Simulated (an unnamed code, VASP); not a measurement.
**PtS2 (1T PtS2 monolayer) in two plane-wave programs**

Wanted: the spread between two codes on one cell, functional and k mesh. The structure shown is the end of the unnamed-code relaxation below.

Calculated with the unnamed code; plane waves, with VASP 6.6.1 beside it; single point at PBE and single point at PBE, spin-orbit coupling.

### Step 1. The structure

The cell holds 3 atoms: 1 Pt and 2 S. Its edges and angles: a = 3.574 Å, b = 3.574 Å, c = 15.780 Å, α = 90.0°, β = 90.0°, γ = 120.0°. As first built, before any earlier steps moved the atoms (in the runner's words): own sheet built from covalent radii; start for a relaxation. Vacuum lies along c.

### Step 2. The unnamed code: relaxation, PBE

The unnamed code runs on its default PAW (the set named soft_2) files.

This run makes the geometry at which the two programs are then compared.

input.yaml

```yaml
crystal:
  lattice:
    - [3.30652, 0.0, 0.0]
    - [-1.65326, 2.86353, 0.0]
    - [0.0, 0.0, 15.78]
  atoms:
    - { symbol: Pt, position: [0.0, 0.0, 0.5] }
    - { symbol: S, position: [0.33333333, 0.66666667, 0.58812359] }
    - { symbol: S, position: [0.66666667, 0.33333333, 0.41187641] }
kpoints:
  mp_grid: { grid: [6, 6, 1] }
scf:
  occupations: { method: fermi_dirac, width: 0.05 }
  max_iter: 100
hamiltonian:
  xc: pbe
relax:
  adjacent_minimum: "off"
  f_tol: 0.05
  max_steps: 40
  cell: { fix: [c, alpha, beta] }
```

The run is started by

```bash
> dft run input.yaml --threads 4 --pin off --max-ram 10240MiB --backend cpu --events-out ev --progress --plain --runs-dir out
```

Numbers of over 12 decimals in the logs are rounded to 6 here.

Output:

```text
Engine: dft, x86_64-unknown-linux-gnu
Pseudopotentials: kind: paw
Pseudopotential: Pt, paw, valence charge 18, recommended cutoff 420 eV (normal), Pt.paw
Pseudopotential: S, paw, valence charge 6, recommended cutoff 420 eV (normal), S.paw
Functional definition: PBE
  parameter kappa = 0.804
  parameter beta = 0.066725
  exchange = pbe_x(kappa = kappa, mu = beta*pi^2/3)
  correlation = pbe_c(beta = beta)
Crystal: 3 atoms, lattice volume = 149.410 Å³
Basis set: ecut = 420 eV, 2945 PW (Γ), exchange–correlation on 48×48×216 points (8 copies of the dense FFT grid, shifted against one another)
Bands: 19, of which v1, the nominal top of the filled ones, is band 15 counted from 1 (14 counted from 0)
Symmetry: 12 space group operations
Space group: P-3m1 (ITA 164), of the structure as read, at distance tolerance 5.3e-5 Å
k-points: 7 of 36
Non-local potential: Pt, projectors of the file, l = 0: 3, l = 1: 2, l = 2: 2, l = 3: 1
Non-local potential: S, projectors of the file, l = 0: 2, l = 1: 2, l = 2: 2
PAW form: soft (Blöchl's): semilocal exchange-correlation on the pseudo side does not see the compensation charge
PAW one-centre angular grid: Pt, 590 points (default); XC on 64 Gauss nodes
PAW one-centre angular grid: S, 110 points (default); XC on 64 Gauss nodes
Initial density: superposition of atomic densities (neutral atoms: chi_scale 0, normalization atom), corrected by the library's trained network
Initial wavefunctions: pseudopotential atomic-orbital guess
Functional: x = pbe(κ = 0.804, μ = 0.219515), c = pbe(β = 0.066725)
SCF iter   1: F=—  HF=-14327.793308 eV  |F-HF|=—  |Δ(HF+E_count)|=         —  Δρ=2.13e-3  dr2=9.17e-3  ethr=1.77e-3  ⟨swp⟩=9.0  Hψ=846  notcnv=0
preconditioner: auto → none  [insulator: Δε(μ)=1.603 eV  Ē_g=9.535 eV  σ=0.050 eV  W_gap=1.00  n_scr=10 (ndim 8)  ℏωp=14.2 eV  f_vac=0.612  D(μ)=0.00/eV (n_scr^D=0)  ε∞_Penn≈3.2]
SCF iter   2: F=—  HF=-14327.794083 eV  |F-HF|=—  |Δ(HF+E_count)|=   7.75e-4  Δρ=2.07e-3  dr2=1.22e-2  ethr=3.06e-5  ⟨swp⟩=3.1  Hψ=373  notcnv=0
SCF iter   3: F=—  HF=-14327.792410 eV  |F-HF|=—  |Δ(HF+E_count)|=   1.67e-3  Δρ=8.06e-4  dr2=1.29e-3  ethr=3.06e-5  ⟨swp⟩=2.0  Hψ=205  notcnv=0
SCF iter   4: F=—  HF=-14327.792550 eV  |F-HF|=—  |Δ(HF+E_count)|=   1.40e-4  Δρ=2.46e-4  dr2=4.19e-5  ethr=4.30e-6  ⟨swp⟩=2.1  Hψ=185  notcnv=0
SCF iter   5: F=—  HF=-14327.792499 eV  |F-HF|=—  |Δ(HF+E_count)|=   5.06e-5  Δρ=5.32e-5  dr2=2.48e-6  ethr=1.40e-7  ⟨swp⟩=2.1  Hψ=222  notcnv=0
SCF iter   6: F=—  HF=-14327.792504 eV  |F-HF|=—  |Δ(HF+E_count)|=   4.25e-6  Δρ=9.64e-6  dr2=1.17e-7  ethr=8.26e-9  ⟨swp⟩=2.0  Hψ=202  notcnv=0
SCF iter   7: F=-14327.792504 eV  HF=-14327.792504 eV  |F-HF|=3.15e-9  |Δ(HF+E_count)|=   2.19e-7  Δρ=2.24e-6  dr2=5.30e-9  ethr=3.33e-10  ⟨swp⟩=5.0  Hψ=521  notcnv=0
SCF 1 converged in 7 iterations: F = -14327.792504 eV  dr2 = 5.30e-9
  greatest PAW one-centre occupation: 1.000 electrons in one spin orbital (limit 2), on the Pt atom at site 0 (counted from 0), in its partial waves of l = 0
relax step   1: F+E_penalty+E_count = -14327.79250380 eV  Δ(F+E_penalty+E_count) = +0.000e0 eV  max|allowed force component| = 1.083e-2 eV/Å  Δτ_max = 0.0000 Å  P = +4.148 GPa  Ω = 149.410 Å³  fix = [c, alpha, beta]  reactions: c +0.032 GPa  (7 SCF iters, dr2 threshold 1.00e-7 eV, accepted)
[...]
relax step   2: F+E_penalty+E_count = -14328.17816000 eV  Δ(F+E_penalty+E_count) = -3.857e-1 eV  max|allowed force component| = 2.187e-1 eV/Å  Δτ_max = 0.0847 Å  P = +1.028 GPa  Ω = 164.425 Å³  energy of the carried Pulay correction = -9.945e-4 eV  fix = [c, alpha, beta]  reactions: c -0.556 GPa  (7 SCF iters, dr2 threshold 3.00e-7 eV, accepted)
[...]
relax step   3: F+E_penalty+E_count = -14328.25079253 eV  Δ(F+E_penalty+E_count) = -7.263e-2 eV  max|allowed force component| = 2.596e-2 eV/Å  Δτ_max = 0.0777 Å  P = +0.095 GPa  Ω = 174.242 Å³  energy of the carried Pulay correction = -1.592e-3 eV  fix = [c, alpha, beta]  reactions: c +0.054 GPa  (6 SCF iters, dr2 threshold 3.00e-7 eV, accepted)
[...]
relax step   4: F+E_penalty+E_count = -14328.25089813 eV  Δ(F+E_penalty+E_count) = -1.056e-4 eV  max|allowed force component| = 1.026e-3 eV/Å  Δτ_max = 0.0002 Å  P = +0.002 GPa  Ω = 174.557 Å³  energy of the carried Pulay correction = -1.611e-3 eV  fix = [c, alpha, beta]  reactions: c -0.003 GPa  (5 SCF iters, dr2 threshold 3.34e-8 eV, accepted)
[...]
relax step   5: F+E_penalty+E_count = -14328.25397846 eV  Δ(F+E_penalty+E_count) = -3.080e-3 eV  max|allowed force component| = 9.663e-5 eV/Å  Δτ_max = 0.0000 Å  P = +0.028 GPa  Ω = 174.557 Å³  fix = [c, alpha, beta]  reactions: c +0.000 GPa  stress off target by 4.26e-2 GPa on what of the cell is left free  SCF on the basis re-selected at this cell (its energy is not comparable with the rows above)  (7 SCF iters)
basis re-selected at this cell: Δ(F+E_penalty+E_count) = -3.080e-3 eV, ΔP = +0.026 GPa vs the last step (what re-selecting the basis moved, of the pressure what is left beyond the Pulay correction that the steps carried, after the strain that the cell walked since its last selection, with what the two solves' SCF thresholds leave and, on support functions, any second-order correction that the steps lacked; it is no m [...]
SCF converged after 7 iterations
Free energy (F): -14328.253978 eV
Harris-Foulkes:  -14328.253978 eV  (|F-HF|=2.58e-10)
Internal energy: -14328.253978 eV  (E = F + TS)
E sigma→0 (E₀):  -14328.253978 eV
Fermi energy:    -0.172617 eV
--- Per-component energies (eV) ---
  E_band       = -651.874382
  E_kinetic    = 848.654015
  E_local      = -14699.664830  (includes V_loc(G=0)·N_el)
  E_nonlocal   = 255.095174
  E_hartree    = 6859.131111
  E_xc         = -455.231424
  E_vxc        = -476.674302  (∫ρ·V_xc dr)
  E_paw        = -10653.786720  (= ΣΔE_a)
  E_vpaw       = -297.546834  (= ΣTr[D̂ρ^β])
  E_aug_tail   = 0.000191  (compensation charges beyond the density's cutoff)
  E_ewald      = 3517.548503
  E_smearing   = -0.000000  (= −TS)
  E_closure    = -0.000000  (closes the sum)
  Σ components = -14328.253978   (vs F -14328.253978, Δ=0.00e0)
--- Forces (eV/Å), atoms counted from 1 ---
  atom   1  Pt    -0.00000000     0.00000000     0.00000000
  atom   2  S     -0.00000000    -0.00000000     0.00009663
  atom   3  S      0.00000000     0.00000000    -0.00009663
  max |Σ_I F_I| component: 5.78e-18 eV/Å
--- Stress (GPa, compression-positive) ---
        0.042625       0.000000       0.000000
        0.000000       0.042625       0.000000
        0.000000       0.000000       0.000015
  P = ⅓ Tr σ = 0.0284 GPa (0.284 kbar)
--- Relaxed structure (4 steps of the walk, 4 accepted, 1 SCFs on fresh bases) ---
  F+E_penalty+E_count = -14328.25397846 eV   max|allowed force component| = 9.663e-5 eV/Å   (the final SCF, on the basis selected at the relaxed cell)
  cell:  # Å, volume = 174.5569 Å³
    - [3.573961, 0.0, 0]
    - [-1.786980, 3.095141, 0]
    - [0, 0, 15.78]
  atoms:
    - { symbol: Pt, position: [0, 0, 0.5] }
    - { symbol: S, position: [0.333333, 0.666667, 0.577848] }
    - { symbol: S, position: [0.666667, 0.333333, 0.422152] }
```

The job ended after 1.3 s (4 threads of Intel Xeon Platinum 8488C (Sapphire Rapids), shared host; peak memory 0.48 GiB).

### Step 3. VASP: single point, PBE

The same cell, functional, mesh and smearing now go to VASP, with its own data sets and cutoff.

Lines of VASP's logs that name or quote its potential files are left out.

INCAR

```
SYSTEM = PtS2
PREC = Accurate
ENCUT = 400
EDIFF = 1E-06
NELM = 100
ISMEAR = -1
SIGMA = 0.05
LREAL = .FALSE.
ALGO = Normal
GGA = PE
NBANDS = 17
LASPH = .TRUE.
LORBIT = 11
LWAVE = .FALSE.
LCHARG = .FALSE.
KPAR = 2
ISIF = 2
```

POSCAR

```
PtS2
1.0
    3.5739605337      0.0000000000      0.0000000000
   -1.7869802668      3.0951406143      0.0000000000
    0.0000000000      0.0000000000     15.7800000000
Pt S
1 2
Direct
    0.0000000000      0.0000000000      0.5000000000
    0.3333333333      0.6666666667      0.5778481535
    0.6666666667      0.3333333333      0.4221518465
```

KPOINTS

```
Automatic mesh
0
Gamma
6 6 1
0 0 0
```

Potentials, in the order of the species: Pt and S (PBE family, release 64).

The run is started by

```bash
> mpirun -np 2 vasp_std
```

Output:

```text
[banner, memory and clock lines left out]
running    2 mpi-ranks, on    1 nodes
 distrk:  each k-point on    1 cores,    2 groups
 distr:  one band on    1 cores,    1 groups

 POSCAR found type information on POSCAR PtS
 POSCAR found :  2 types and       3 ions
 LDA part: xc-table for (Slater+PW92), standard interpolation
 POSCAR, INCAR and KPOINTS ok, starting setup
 FFT: planning ... GRIDC
 FFT: planning ... GRID_SOFT
 FFT: planning ... GRID
 WAVECAR not read
 entering main loop
       N       E                     dE             d eps       ncg     rms          rms(c)
DAV:   1     0.141992508003E+03    0.14199E+03   -0.74300E+03   238   0.826E+02
DAV:   2    -0.440502951913E+01   -0.14640E+03   -0.14131E+03   320   0.175E+02
DAV:   3    -0.165723401806E+02   -0.12167E+02   -0.12060E+02   281   0.618E+01
DAV:   4    -0.168344497894E+02   -0.26211E+00   -0.26177E+00   331   0.100E+01
DAV:   5    -0.168380940223E+02   -0.36442E-02   -0.36440E-02   305   0.111E+00    0.171E+01
DAV:   6    -0.157213620860E+02    0.11167E+01   -0.75507E+00   258   0.252E+01    0.112E+01
DAV:   7    -0.155069713127E+02    0.21439E+00   -0.19015E+00   257   0.134E+01    0.470E+00
DAV:   8    -0.154637683835E+02    0.43203E-01   -0.11781E-01   315   0.312E+00    0.100E+00
DAV:   9    -0.154585553254E+02    0.52131E-02   -0.25916E-02   303   0.141E+00    0.251E-01
DAV:  10    -0.154588264435E+02   -0.27112E-03   -0.19541E-03   305   0.303E-01    0.223E-01
DAV:  11    -0.154590281889E+02   -0.20175E-03   -0.53154E-04   296   0.207E-01    0.150E-01
DAV:  12    -0.154590201037E+02    0.80851E-05   -0.34512E-04   280   0.172E-01    0.155E-01
DAV:  13    -0.154589871599E+02    0.32944E-04   -0.49783E-05   322   0.411E-02    0.721E-02
DAV:  14    -0.154589827256E+02    0.44343E-05   -0.11873E-05   299   0.184E-02    0.383E-02
DAV:  15    -0.154589822670E+02    0.45864E-06   -0.14358E-06   234   0.801E-03
   1 F= -.15458982E+02 E0= -.15458982E+02  d E =-.167586E-08
```

From OUTCAR (step 3):

```text
ion  position               nearest neighbor table
   1  0.000  0.000  0.500-   2 2.40   3 2.40   2 2.40   3 2.40   3 2.40   2 2.40
   2  0.333  0.667  0.578-   1 2.40   1 2.40   1 2.40
   3  0.667  0.333  0.422-   1 2.40   1 2.40   1 2.40

  LATTYP: Found a hexagonal cell.
 ALAT       =     3.5739605337
 C/A-ratio  =     4.4152697970

 Subroutine GETGRP returns: Found 12 space group operations
 (whereof 12 operations were pure point group operations)

The static configuration has the point symmetry D_3d.

 Found      7 irreducible k-points:

   k-points           NKPTS =      7   k-points in BZ     NKDIM =      7   number of bands    NBANDS=     17

   dimension x,y,z NGX =    24 NGY =   24 NGZ =  108
   dimension x,y,z NGXF=    48 NGYF=   48 NGZF=  216

   ENCUT  =  400.0 eV  29.40 Ry    5.42 a.u.   5.83  5.83 25.73*2*pi/ulx,y,z

   NELECT =      22.0000    total number of electrons

 k-points in reciprocal lattice and weights: Automatic mesh
   0.00000000  0.00000000  0.00000000       0.028
   0.16666667  0.00000000  0.00000000       0.167
   0.33333333  0.00000000  0.00000000       0.167
   0.50000000 -0.00000000  0.00000000       0.083
   0.16666667  0.16666667  0.00000000       0.167
   0.33333333  0.16666667  0.00000000       0.333
   0.33333333  0.33333333  0.00000000       0.056

 average (electrostatic) potential at core
       1 -76.6836       2 -93.7011       3 -93.7011

 E-fermi :  -1.4948

 k-point     1 :       0.0000    0.0000    0.0000
  band No.  band energies     occupation
    ...
      7      -5.3437      2.00000
      8      -3.2968      2.00000
      9      -3.1623      2.00000
     10      -2.7883      2.00000
     11      -2.7883      2.00000
     12       0.6824      0.00000
     13       0.6824      0.00000
     14       2.8568      0.00000
     15       3.3473      0.00000
     16       3.8133      0.00000
    ...

 k-point     2 :       0.1667    0.0000    0.0000
  band No.  band energies     occupation
    ...
      7      -5.5610      2.00000
      8      -4.2233      2.00000
      9      -2.7643      2.00000
     10      -2.7283      2.00000
     11      -2.5392      2.00000
     12      -0.4695      0.00000
     13       0.3522      0.00000
     14       3.5272      0.00000
     15       3.9006      0.00000
     16       4.3954      0.00000
    ...

 k-point     3 :       0.3333    0.0000    0.0000
  band No.  band energies     occupation
    ...
      7      -5.5110      2.00000
      8      -4.5988      2.00000
      9      -3.6649      2.00000
     10      -3.3689      2.00000
     11      -2.9369      2.00000
     12      -0.3682      0.00000
     13       0.3146      0.00000
     14       3.2139      0.00000
     15       4.7976      0.00000
     16       5.0432      0.00000
    ...

  Total       -0.1091004     -0.1091004     -0.0908543     -0.0000000      0.0000000     -0.0000000
  in kB       -1.0013823     -1.0013823     -0.8339099     -0.0000000      0.0000000     -0.0000000
  external PRESSURE =      -0.9455582 kB  Pullay stress =       0.0000000 kB

  energy-cutoff  :      400.00
  volume of cell :      174.56
      direct lattice vectors                 reciprocal lattice vectors
     3.573960534  0.000000000  0.000000000     0.279801635  0.161543549  0.000000000
    -1.786980267  3.095140614  0.000000000     0.000000000  0.323087098  0.000000000
     0.000000000  0.000000000 15.780000000     0.000000000  0.000000000  0.063371356

 POSITION                                       TOTAL-FORCE (eV/Angst)
 -----------------------------------------------------------------------------------
      0.00000      0.00000      7.89000         0.000000      0.000000      0.000000
     -0.00000      2.06343      9.11844        -0.000000      0.000000     -0.037188
      1.78698      1.03171      6.66156         0.000000     -0.000000      0.037188
 -----------------------------------------------------------------------------------
    total drift:                               -0.000000      0.000000      0.000000

  FREE ENERGIE OF THE ION-ELECTRON SYSTEM (eV)
  ---------------------------------------------------
  free  energy   TOTEN  =       -15.4589822670 eV

  energy  without entropy=      -15.4589822653  energy(sigma->0) =      -15.45898227

 total charge
# of ion       s       p       d       tot
------------------------------------------
    1        0.687   0.763   7.956   9.405
    2        1.359   2.272   0.000   3.631
    3        1.359   2.272   0.000   3.631
--------------------------------------------------
tot          3.405   5.306   7.956  16.667

[... 3 further parts left out ...]
```

### Step 4. Side by side

Known differences besides the potentials themselves: the data sets hold 30 valence electrons in the unnamed code (default PAW (the set named soft_2) files) and 22 in VASP; the cutoff is 420 eV in the unnamed code and 400 eV in VASP; the unnamed code's pressure holds a Pulay correction, VASP's none. Total energies have different zeros and are not compared.

The two programs side by side:

| quantity | unnamed code | VASP | difference |
| --- | --- | --- | --- |
| pressure (GPa) | 0.03 | -0.09 | +0.12 |
| gap on the k mesh (eV) | 2.043 | 2.043 | 0.000 |

At this near-relaxed geometry the largest component of a force difference is 37 meV/Å. A gap on the mesh is an upper bound, since the band edges may lie between its points; neither run holds spin-orbit coupling, which can move the band edges of a compound of Pt.

### Step 5. Other set-ups

Further runs change the set-up of one program: the unnamed code's method, potentials or start, or VASP's data sets, cutoff or form of LDA. The table gives the unnamed code less VASP for each quantity, since a change that brings one quantity closer may part another.

| run | r.m.s. force difference (meV/Å) | pressure (GPa) | gap on the k mesh (eV) |
| --- | --- | --- | --- |
| as above | 18 | 0.12 | 6.0e-5 |
| VASP with the data sets Pt_sv_GW and S_GW and a cutoff of 520 eV | 6.8 | 0.23 | 0.0042 |
| VASP with the data sets Pt and S_h and a cutoff of 650 eV | 9.7 | 0.072 | 0.0031 |

### Step 6. VASP: single point, PBE, spin-orbit coupling

With cell and atoms fixed, the geometry can't cause a difference; cores, projectors, grids and the points listed under the comparison can.

INCAR, as its differences from that of step 3:

```diff
@@ -10,4 +10,9 @@
 GGA = PE
-NBANDS = 17
+LNONCOLLINEAR = .TRUE.
+MAGMOM = 0 0 0 0 0 0 0 0 0
+NBANDS = 34
+GGA_COMPAT = .FALSE.
 LASPH = .TRUE.
+LSORBIT = .TRUE.
+LMAXMIX = 4
 LORBIT = 11
@@ -16,2 +21,2 @@
 KPAR = 2
-ISIF = 2
+ISIF = 0
```

POSCAR is that of step 3.

KPOINTS

```
Automatic mesh
0
Gamma
7 7 1
0 0 0
```

The run is started by

```bash
> mpirun -np 2 vasp_ncl
```

Output:

```text
[... set-up lines as in an earlier step ...]
 entering main loop
       N       E                     dE             d eps       ncg     rms          rms(c)
DAV:   1     0.146317867057E+03    0.14632E+03   -0.71607E+03   544   0.824E+02
DAV:   2    -0.991215650420E+00   -0.14731E+03   -0.13831E+03   742   0.186E+02
DAV:   3    -0.168525812126E+02   -0.15861E+02   -0.15581E+02   672   0.660E+01
DAV:   4    -0.172695045673E+02   -0.41692E+00   -0.41541E+00   728   0.121E+01
[...]
DAV:  13    -0.158475623858E+02   -0.31630E-05   -0.45991E-06   654   0.181E-02    0.181E-02
DAV:  14    -0.158475645439E+02   -0.21581E-05   -0.34563E-06   644   0.132E-02    0.554E-03
DAV:  15    -0.158475651283E+02   -0.58441E-06   -0.50635E-07   454   0.625E-03
   1 F= -.15847565E+02 E0= -.15847565E+02  d E =-.686361E-08  mag=     0.0000    -0.0000    -0.0000
```

Hardware: 2 MPI ranks of AMD EPYC 7R43 (Zen 3), shared host.

[end of part 1 of 2]

[Lines on the potential files, build, host, timing and source positions are cut from VASP's logs without a mark.]

[Logs are printed without paths, hosts, clocks, repeated set-up lines and the standing remarks that a program may print on its own settings, such as how far it seeks lower states.]

[Hosts, paths, dates, database ids (printed as entryN), source tags and the programs' standing remarks are cut or masked in the printed files.]
